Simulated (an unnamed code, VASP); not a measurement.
**GeSe2 in two plane-wave programs**

Wanted: the spread between two codes on one cell, functional and k mesh. The cell is taken from a series of runs on this material, whose earlier steps may have relaxed, scaled, displaced or heated it; both programs get it as it stands.

Calculated with the unnamed code; plane waves, with VASP 6.6.1 beside it; PBE.

## 1. The starting structure

The cell holds 3 atoms: 1 Ge and 2 Se. Cell: a = 3.534 Å, b = 3.641 Å, c = 30.460 Å, α = 90.0°, β = 90.0°, γ = 119.0°. Vacuum lies along c.

## 2. VASP: zone-centre phonons, PBE

Second derivatives magnify differences that forces hide, and they need a tight electronic threshold.

Lines of VASP's logs that name or quote its potential files are left out.

Contents of INCAR:

```
SYSTEM = GeSe2
PREC = Accurate
ENCUT = 500
EDIFF = 1E-08
NELM = 120
ISMEAR = 1
SIGMA = 0.2
LREAL = .FALSE.
ALGO = Normal
GGA = PE
NBANDS = 19
LORBIT = 11
LWAVE = .FALSE.
LCHARG = .FALSE.
ISIF = 2
IBRION = 8
LASPH = .TRUE.
GGA_COMPAT = .FALSE.
NELMDL = -8
KPAR = 2
```

Contents of POSCAR:

```
GeSe2
1.0
    3.5341328992      0.0000000000      0.0000000000
   -1.7670664496      3.1830748259      0.0000000000
    0.0000000000      0.0000000000     30.4600000000
Ge Se
1 2
Direct
    0.3333171166      0.6666342333      0.3282994091
    0.6666747749      0.3333495500      0.3833006299
    0.6666747749      0.3333495500      0.2732981883
```

Contents of KPOINTS:

```
Automatic mesh
0
Gamma
15 15 1
0 0 0
```

PAW data sets: Ge_d and Se (PBE family, release 64).

On the command line:

```bash
$ mpirun -np 2 vasp_std
```

Numbers of over 12 decimals in the logs are rounded to 6 here.

Output:

```text
[banner, memory and clock lines left out]
running    2 mpi-ranks, on    1 nodes
 distrk:  each k-point on    1 cores,    2 groups
 distr:  one band on    1 cores,    1 groups

 POSCAR found type information on POSCAR GeSe
 POSCAR found :  2 types and       3 ions
 LDA part: xc-table for (Slater+PW92), standard interpolation
 POSCAR, INCAR and KPOINTS ok, starting setup
 FFT: planning ... GRIDC
 FFT: planning ... GRID_SOFT
 FFT: planning ... GRID
 WAVECAR not read
 entering main loop
       N       E                     dE             d eps       ncg     rms          rms(c)
DAV:   1     0.178924065350E+03    0.17892E+03   -0.10634E+04  2688   0.116E+03
DAV:   2     0.126628434186E+02   -0.16626E+03   -0.16137E+03  3310   0.228E+02
DAV:   3    -0.103391392489E+02   -0.23002E+02   -0.22858E+02  3216   0.103E+02
DAV:   4    -0.111241040194E+02   -0.78496E+00   -0.78320E+00  3300   0.244E+01
DAV:   5    -0.111579093335E+02   -0.33805E-01   -0.33803E-01  3610   0.473E+00
DAV:   6    -0.111582206187E+02   -0.31129E-03   -0.31128E-03  3463   0.409E-01
DAV:   7    -0.111582395319E+02   -0.18913E-04   -0.18913E-04  3771   0.948E-02
DAV:   8    -0.111582398551E+02   -0.32319E-06   -0.32305E-06  3510   0.104E-02    0.411E+00
DAV:   9    -0.110114808827E+02    0.14676E+00   -0.35457E-01  3526   0.604E+00    0.257E+00
DAV:  10    -0.109944568869E+02    0.17024E-01   -0.11751E-01  2578   0.174E+00    0.345E-01
DAV:  11    -0.109946064735E+02   -0.14959E-03   -0.87874E-03  2904   0.766E-01    0.184E-01
DAV:  12    -0.109946796893E+02   -0.73216E-04   -0.72222E-04  2820   0.174E-01    0.695E-02
DAV:  13    -0.109947438210E+02   -0.64132E-04   -0.24848E-04  2980   0.101E-01    0.254E-02
DAV:  14    -0.109947887318E+02   -0.44911E-04   -0.48831E-05  2570   0.508E-02    0.107E-02
[...]
DAV:  21    -0.109948720101E+02   -0.81809E-06   -0.46826E-09  2754   0.570E-04    0.169E-04
DAV:  22    -0.109948731523E+02   -0.11422E-05   -0.10376E-08  2346   0.434E-04    0.907E-05
DAV:  23    -0.109948735408E+02   -0.38847E-06   -0.18956E-09  2608   0.361E-04    0.103E-04
DAV:  24    -0.109948737488E+02   -0.20809E-06   -0.18201E-09  2484   0.189E-04    0.495E-05
DAV:  25    -0.109948738447E+02   -0.95826E-07    0.14013E-09  2424   0.150E-04    0.428E-05
DAV:  26    -0.109948739249E+02   -0.80247E-07    0.12406E-09  2133   0.950E-05    0.168E-05
DAV:  27    -0.109948739413E+02   -0.16335E-07    0.17819E-09  2240   0.608E-05    0.100E-05
DAV:  28    -0.109948739444E+02   -0.31519E-08    0.18772E-09  1888   0.389E-05
   1 F= -.10994874E+02 E0= -.10997282E+02  d E =0.722558E-02
 Linear response reoptimize wavefunctions to high precision
DAV:   1    -0.109948739455E+02   -0.10687E-08    0.18876E-09  1944   0.263E-05
DAV:   2    -0.109948739455E+02    0.25466E-10    0.18927E-09  1633   0.166E-05
DAV:   3    -0.109948739455E+02   -0.70941E-10    0.18924E-09  1420   0.126E-05
 Linear response DOF=           6
 Linear response progress:
  Degree of freedom:   1/  6
       N       E                     dE             d eps       ncg     rms          rms(c)
RMM:   1    -0.183534054114E+00   -0.18353E+00    0.64987E+00  4869   0.533E+01
RMM:   2    -0.189447126081E+00   -0.59131E-02   -0.10195E-02  8002   0.738E-01    0.524E-02
RMM:   3    -0.189377455139E+00    0.69671E-04   -0.63557E-04  8438   0.218E-01    0.322E-02
RMM:   4    -0.189098248724E+00    0.27921E-03   -0.83335E-05  8529   0.919E-02    0.328E-03
RMM:   5    -0.189101206845E+00   -0.29581E-05   -0.13365E-05  9131   0.353E-02    0.176E-03
RMM:   6    -0.189112483949E+00   -0.11277E-04   -0.25710E-06  9288   0.139E-02    0.567E-04
RMM:   7    -0.189116500269E+00   -0.40163E-05   -0.63931E-07  9268   0.519E-03    0.236E-04
RMM:   8    -0.189117051793E+00   -0.55152E-06   -0.32652E-07  9205   0.231E-03    0.428E-05
RMM:   9    -0.189117472893E+00   -0.42110E-06   -0.22445E-07  9513   0.949E-04    0.243E-05
RMM:  10    -0.189117520136E+00   -0.47243E-07   -0.11101E-07  9317   0.450E-04    0.839E-06
RMM:  11    -0.189117644401E+00   -0.12426E-06   -0.84385E-08  9694   0.215E-04    0.383E-06
RMM:  12    -0.189117681074E+00   -0.36674E-07   -0.42949E-08  9798   0.110E-04    0.119E-06
RMM:  13    -0.189117700766E+00   -0.19691E-07   -0.31079E-08  9389   0.583E-05    0.579E-07
RMM:  14    -0.189117692032E+00    0.87338E-08   -0.19445E-08  7877   0.329E-05    0.852E-07
 first order change of Fermi-energy   0.16216E-04
 force on displaced ion       1 direction 1 :  -2.939   0.000   0.000
 Linear response progress:
  Degree of freedom:   2/  6
       N       E                     dE             d eps       ncg     rms          rms(c)
RMM:   1    -0.183966778203E+00   -0.18397E+00    0.64282E+00  2755   0.532E+01
RMM:   2    -0.189939446855E+00   -0.59727E-02   -0.10402E-02  4525   0.744E-01    0.524E-02
RMM:   3    -0.189869827746E+00    0.69619E-04   -0.65416E-04  4718   0.220E-01    0.322E-02
RMM:   4    -0.189596400785E+00    0.27343E-03   -0.85133E-05  4901   0.936E-02    0.358E-03
RMM:   5    -0.189596622048E+00   -0.22126E-06   -0.13800E-05  5213   0.364E-02    0.185E-03
RMM:   6    -0.189607057348E+00   -0.10435E-04   -0.18513E-06  5232   0.145E-02    0.666E-04
RMM:   7    -0.189611632264E+00   -0.45749E-05   -0.31619E-07  5270   0.577E-03    0.254E-04
RMM:   8    -0.189611994342E+00   -0.36208E-06    0.60507E-09  5079   0.262E-03    0.115E-04
[...]
RMM:   1    -0.208958811127E+00   -0.20896E+00    0.63344E+00  2765   0.545E+01
RMM:   2    -0.214687886866E+00   -0.57291E-02   -0.11786E-02  4482   0.758E-01    0.999E-02
RMM:   3    -0.214416339980E+00    0.27155E-03   -0.88001E-04  4786   0.252E-01    0.738E-02
RMM:   4    -0.214221984402E+00    0.19436E-03   -0.22766E-04  4913   0.110E-01    0.401E-02
RMM:   5    -0.213986673626E+00    0.23531E-03   -0.76128E-05  4984   0.680E-02    0.872E-03
RMM:   6    -0.213999482465E+00   -0.12809E-04   -0.10934E-05  5387   0.229E-02    0.366E-03
RMM:   7    -0.214033942478E+00   -0.34460E-04   -0.28206E-06  5215   0.897E-03    0.959E-04
RMM:   8    -0.214034141216E+00   -0.19874E-06   -0.14729E-07  5179   0.424E-03    0.412E-04
RMM:   9    -0.214037253128E+00   -0.31119E-05    0.33093E-07  5291   0.205E-03    0.126E-04
RMM:  10    -0.214038219120E+00   -0.96599E-06    0.12396E-08  5249   0.114E-03    0.670E-05
RMM:  11    -0.214038362115E+00   -0.14299E-06   -0.79257E-07  5195   0.690E-04    0.467E-05
RMM:  12    -0.214038320947E+00    0.41168E-07   -0.42967E-07  5316   0.449E-04    0.140E-05
RMM:  13    -0.214038230971E+00    0.89976E-07   -0.25525E-07  5372   0.265E-04    0.121E-05
RMM:  14    -0.214038332408E+00   -0.10144E-06   -0.14671E-07  5491   0.160E-04    0.562E-06
RMM:  15    -0.214038412580E+00   -0.80171E-07   -0.99095E-08  5296   0.127E-04    0.270E-06
RMM:  16    -0.214038424679E+00   -0.12099E-07   -0.25854E-08  5437   0.717E-05    0.197E-06
RMM:  17    -0.214038449582E+00   -0.24903E-07   -0.35524E-08  5328   0.502E-05    0.136E-06
RMM:  18    -0.214038439586E+00    0.99957E-08   -0.16156E-08  5275   0.354E-05    0.925E-07
 first order change of Fermi-energy   0.50465E-03
 force on displaced ion       1 direction 3 :   0.000  -0.038  -5.332
 Linear response progress:
  Degree of freedom:   4/  6
       N       E                     dE             d eps       ncg     rms          rms(c)
RMM:   1    -0.744801759624E-01   -0.74480E-01    0.47077E-02  9587   0.127E+00
RMM:   2    -0.744244375736E-01    0.55738E-04   -0.37116E-03  7497   0.322E-01    0.903E-02
RMM:   3    -0.746556119510E-01   -0.23117E-03   -0.16354E-04  7703   0.734E-02    0.474E-02
RMM:   4    -0.749739784992E-01   -0.31837E-03   -0.55825E-05  8528   0.432E-02    0.673E-03
RMM:   5    -0.749793009707E-01   -0.53225E-05   -0.21681E-06  8778   0.916E-03    0.224E-03
RMM:   6    -0.749783199289E-01    0.98104E-06   -0.21759E-07  8701   0.277E-03    0.120E-03
RMM:   7    -0.749796161543E-01   -0.12962E-05   -0.12157E-07  8731   0.104E-03    0.702E-04
RMM:   8    -0.749843927946E-01   -0.47766E-05   -0.12262E-07  8749   0.729E-04    0.117E-04
RMM:   9    -0.749850112867E-01   -0.61849E-06   -0.12002E-08  9171   0.188E-04    0.495E-05
RMM:  10    -0.749848781625E-01    0.13312E-06    0.30674E-08  8710   0.943E-05    0.104E-05
RMM:  11    -0.749849550898E-01   -0.76927E-07    0.25628E-09  9366   0.252E-05    0.587E-06
RMM:  12    -0.749850082657E-01   -0.53176E-07    0.52193E-09  8648   0.117E-05    0.105E-06
RMM:  13    -0.749850085374E-01   -0.27171E-09    0.49525E-09  7684   0.262E-06    0.396E-07
 first order change of Fermi-energy  -0.84233E-04
 force on displaced ion       2 direction 1 :   0.705   0.008   0.000
 Linear response progress:
  Degree of freedom:   5/  6
       N       E                     dE             d eps       ncg     rms          rms(c)
RMM:   1    -0.756726366824E-01   -0.75673E-01    0.48315E-02  5427   0.127E+00
RMM:   2    -0.755596522495E-01    0.11298E-03   -0.38732E-03  4279   0.324E-01    0.917E-02
RMM:   3    -0.757839786628E-01   -0.22433E-03   -0.15890E-04  4466   0.717E-02    0.480E-02
RMM:   4    -0.760864948114E-01   -0.30252E-03   -0.63284E-05  4863   0.423E-02    0.155E-02
RMM:   5    -0.761017775179E-01   -0.15283E-04   -0.51530E-06  4848   0.124E-02    0.537E-03
RMM:   6    -0.761054584624E-01   -0.36809E-05   -0.99137E-07  4906   0.619E-03    0.117E-03
RMM:   7    -0.761085496987E-01   -0.30912E-05   -0.56160E-08  5039   0.146E-03    0.492E-04
RMM:   8    -0.761134311135E-01   -0.48814E-05   -0.47694E-08  4897   0.741E-04    0.883E-05
RMM:   9    -0.761137687400E-01   -0.33763E-06   -0.29988E-09  4947   0.228E-04    0.343E-05
RMM:  10    -0.761136653946E-01    0.10335E-06   -0.78265E-09  4978   0.102E-04    0.110E-05
RMM:  11    -0.761137186800E-01   -0.53285E-07   -0.11957E-08  5086   0.396E-05    0.735E-06
RMM:  12    -0.761137905182E-01   -0.71838E-07    0.23970E-10  5100   0.351E-05    0.381E-06
RMM:  13    -0.761137913479E-01   -0.82965E-09    0.34934E-09  5183   0.209E-05    0.300E-06
 first order change of Fermi-energy   0.36602E-01
 force on displaced ion       2 direction 2 :  -0.000   0.958   0.189
 Linear response progress:
  Degree of freedom:   6/  6
       N       E                     dE             d eps       ncg     rms          rms(c)
RMM:   1    -0.120553928336E+00   -0.12055E+00    0.57818E-02  5087   0.146E+00
RMM:   2    -0.118686475165E+00    0.18675E-02   -0.58811E-03  4559   0.354E-01    0.899E-02
RMM:   3    -0.118667005023E+00    0.19470E-04   -0.19670E-04  4666   0.740E-02    0.530E-02
RMM:   4    -0.118664829915E+00    0.21751E-05   -0.94338E-05  4709   0.379E-02    0.368E-02
RMM:   5    -0.118658585279E+00    0.62446E-05   -0.24352E-05  4855   0.230E-02    0.796E-03
RMM:   6    -0.118676432882E+00   -0.17848E-04   -0.91236E-07  4605   0.742E-03    0.300E-03
RMM:   7    -0.118681490960E+00   -0.50581E-05   -0.21148E-07  4896   0.349E-03    0.547E-04
RMM:   8    -0.118680981139E+00    0.50982E-06   -0.17566E-08  4639   0.154E-03    0.336E-04
RMM:   9    -0.118682328561E+00   -0.13474E-05   -0.64895E-08  4996   0.111E-03    0.163E-04
RMM:  10    -0.118683957941E+00   -0.16294E-05   -0.23836E-08  4745   0.653E-04    0.104E-04
RMM:  11    -0.118685168348E+00   -0.12104E-05   -0.41481E-08  5170   0.456E-04    0.671E-05
RMM:  12    -0.118685528827E+00   -0.36048E-06   -0.29235E-08  4847   0.282E-04    0.290E-05
RMM:  13    -0.118685588024E+00   -0.59197E-07   -0.19398E-08  5203   0.153E-04    0.202E-05
RMM:  14    -0.118685576761E+00    0.11263E-07   -0.73684E-08  5262   0.948E-05    0.857E-06
RMM:  15    -0.118685639458E+00   -0.62697E-07   -0.14945E-08  5223   0.755E-05    0.494E-06
RMM:  16    -0.118685656873E+00   -0.17415E-07   -0.24508E-08  5214   0.297E-05    0.235E-06
RMM:  17    -0.118685659778E+00   -0.29051E-08   -0.38892E-09  5173   0.248E-05    0.174E-06
 first order change of Fermi-energy   0.22994E-01
 force on displaced ion       2 direction 3 :   0.000   0.187  -6.356
 Linear response finished
```

Hardware: 2 MPI ranks of Intel Xeon Platinum 8488C (Sapphire Rapids), shared host.

OUTCAR, selected parts (step 2):

```text
ion  position               nearest neighbor table
   1  0.333  0.667  0.328-   2 2.66   3 2.66   2 2.66   3 2.66   2 2.70   3 2.70
   2  0.667  0.333  0.383-   1 2.66   1 2.66   1 2.70
   3  0.667  0.333  0.273-   1 2.66   1 2.66   1 2.70

  LATTYP: Found a base centered orthorhombic cell.
 ALAT       =     3.5341328992
 B/A-ratio  =     1.8013328399
 C/A-ratio  =     8.6188043486

 Subroutine GETGRP returns: Found  4 space group operations
 (whereof  2 operations were pure point group operations)

The static configuration has the point symmetry C_1h.
 The point group associated with its full space group is C_2v.

 Found     64 irreducible k-points:

   k-points           NKPTS =     64   k-points in BZ     NKDIM =     64   number of bands    NBANDS=     19

   dimension x,y,z NGX =    28 NGY =   28 NGZ =  224
   dimension x,y,z NGXF=    56 NGYF=   56 NGZF=  448

   ENCUT  =  500.0 eV  36.75 Ry    6.06 a.u.   6.44  6.64 55.54*2*pi/ulx,y,z

   NELECT =      26.0000    total number of electrons

 k-points in reciprocal lattice and weights: Automatic mesh
   0.00000000  0.00000000  0.00000000       0.004
   0.06666667  0.00000000  0.00000000       0.018
   0.13333333  0.00000000  0.00000000       0.018
   0.20000000  0.00000000  0.00000000       0.018
   0.26666667  0.00000000  0.00000000       0.018
   0.33333333  0.00000000  0.00000000       0.018
   0.40000000  0.00000000  0.00000000       0.018
   0.46666667  0.00000000  0.00000000       0.018
   0.00000000  0.06666667  0.00000000       0.009
[...]
0.00000000  0.46666667  0.00000000       0.009
   0.06666667  0.46666667  0.00000000       0.009

 average (electrostatic) potential at core
       1 -83.3443       2 -61.8240       3 -61.8240

  Total       -0.5493177     -1.6176033      0.0320583      0.0000000      0.0000000      0.0000000
  in kB       -2.5684702     -7.5635029      0.1498965      0.0000000      0.0000000      0.0000000
  external PRESSURE =      -3.3273589 kB  Pullay stress =       0.0000000 kB

  energy-cutoff  :      500.00
  volume of cell :      342.66
      direct lattice vectors                 reciprocal lattice vectors
     3.534132899  0.000000000  0.000000000     0.282954837  0.157080819  0.000000000
    -1.767066450  3.183074826  0.000000000     0.000000000  0.314161638  0.000000000
     0.000000000  0.000000000 30.460000000     0.000000000  0.000000000  0.032829941

 POSITION                                       TOTAL-FORCE (eV/Angst)
 -----------------------------------------------------------------------------------
     -0.00000      2.12195     10.00000         0.000000      0.000967      0.000000
      1.76707      1.06108     11.67534         0.000000     -0.000484      0.014632
      1.76707      1.06108      8.32466         0.000000     -0.000484     -0.014632
 -----------------------------------------------------------------------------------
    total drift:                               -0.000002     -0.000301     -0.000170

 Eigenvectors and eigenvalues of the dynamical matrix
 ----------------------------------------------------

   1 f  =    5.578113 THz    35.048317 2PiTHz  186.065819 cm-1    23.069211 meV
             X         Y         Z           dx          dy          dz
     -0.000000  2.121947 10.000000    -0.000000   -0.055752    0.000000
      1.767066  1.061077 11.675337     0.000000    0.027142   -0.705485
      1.767066  1.061077  8.324663     0.000000    0.027142    0.705485

   2 f  =    5.126442 THz    32.210387 2PiTHz  170.999711 cm-1    21.201252 meV
             X         Y         Z           dx          dy          dz
     -0.000000  2.121947 10.000000    -0.000000   -0.000000    0.826452
      1.767066  1.061077 11.675337     0.000000    0.014655   -0.397836
      1.767066  1.061077  8.324663     0.000000   -0.014655   -0.397836

   3 f  =    3.805412 THz    23.910106 2PiTHz  126.934866 cm-1    15.737911 meV
             X         Y         Z           dx          dy          dz
     -0.000000  2.121947 10.000000     0.826549   -0.000000    0.000000
      1.767066  1.061077 11.675337    -0.398006    0.000000   -0.000000
      1.767066  1.061077  8.324663    -0.398006    0.000000   -0.000000

   4 f  =    3.435217 THz    21.584106 2PiTHz  114.586513 cm-1    14.206911 meV
             X         Y         Z           dx          dy          dz
     -0.000000  2.121947 10.000000     0.000000    0.825285    0.000000
      1.767066  1.061077 11.675337    -0.000000   -0.396436   -0.047862
      1.767066  1.061077  8.324663    -0.000000   -0.396436    0.047862

   5 f/i=    0.003988 THz     0.025057 2PiTHz    0.133023 cm-1     0.016493 meV
             X         Y         Z           dx          dy          dz
     -0.000000  2.121947 10.000000     0.000000   -0.561958   -0.000000
      1.767066  1.061077 11.675337     0.000000   -0.584894   -0.000298
      1.767066  1.061077  8.324663     0.000000   -0.584894    0.000298

   6 f/i=    0.007562 THz     0.047513 2PiTHz    0.252241 cm-1     0.031274 meV
             X         Y         Z           dx          dy          dz
     -0.000000  2.121947 10.000000     0.562865    0.000000    0.000000
      1.767066  1.061077 11.675337     0.584458    0.000000    0.000000
      1.767066  1.061077  8.324663     0.584458    0.000000    0.000000

   7 f/i=    0.009380 THz     0.058938 2PiTHz    0.312893 cm-1     0.038794 meV
             X         Y         Z           dx          dy          dz
     -0.000000  2.121947 10.000000    -0.000000   -0.000000    0.562751
      1.767066  1.061077 11.675337    -0.000000   -0.000223    0.584513
      1.767066  1.061077  8.324663    -0.000000    0.000223    0.584513

   8 f/i=    2.992166 THz    18.800333 2PiTHz   99.807911 cm-1    12.374598 meV
             X         Y         Z           dx          dy          dz
     -0.000000  2.121947 10.000000     0.000000   -0.000000    0.000000
      1.767066  1.061077 11.675337     0.707107    0.000000    0.000000
      1.767066  1.061077  8.324663    -0.707107    0.000000    0.000000

   9 f/i=    3.114321 THz    19.567859 2PiTHz  103.882581 cm-1    12.879793 meV
             X         Y         Z           dx          dy          dz
     -0.000000  2.121947 10.000000    -0.000000    0.000000    0.016954
      1.767066  1.061077 11.675337     0.000000   -0.706955   -0.008432
      1.767066  1.061077  8.324663    -0.000000    0.706955   -0.008432

 ELASTIC MODULI CONTR FROM IONIC RELAXATION (kBar)
 Direction    XX          YY          ZZ          XY          YZ          ZX
 --------------------------------------------------------------------------------
 XX          -8.8937     -6.1017    -45.7255      0.0000      0.0000     -0.0000
 YY          -6.1017     -4.2575    -29.9740      0.0000      0.0000     -0.0000
 ZZ         -45.7255    -29.9740   -262.4413     -0.0000     -0.0000     -0.0000
 XY           0.0000      0.0000     -0.0000     -0.0033     -0.0000     -0.0000
 YZ           0.0000      0.0000     -0.0000     -0.0000     -0.0933      0.0000
 ZX          -0.0000     -0.0000     -0.0000      0.0000      0.0000      0.0000
 --------------------------------------------------------------------------------
```

(Continued in part 2 of 2.)

[Lines on the potential files, build, host, timing and source positions are cut from VASP's logs without a mark.]

[Logs are printed without paths, hosts, clocks, repeated set-up lines and the standing remarks that a program may print on its own settings, such as how far it seeks lower states.]

[Hosts, paths, dates, database ids (printed as entryN), source tags and the programs' standing remarks are cut or masked in the printed files.]

[VASP runs that did not converge can be left out without a line of their own.]
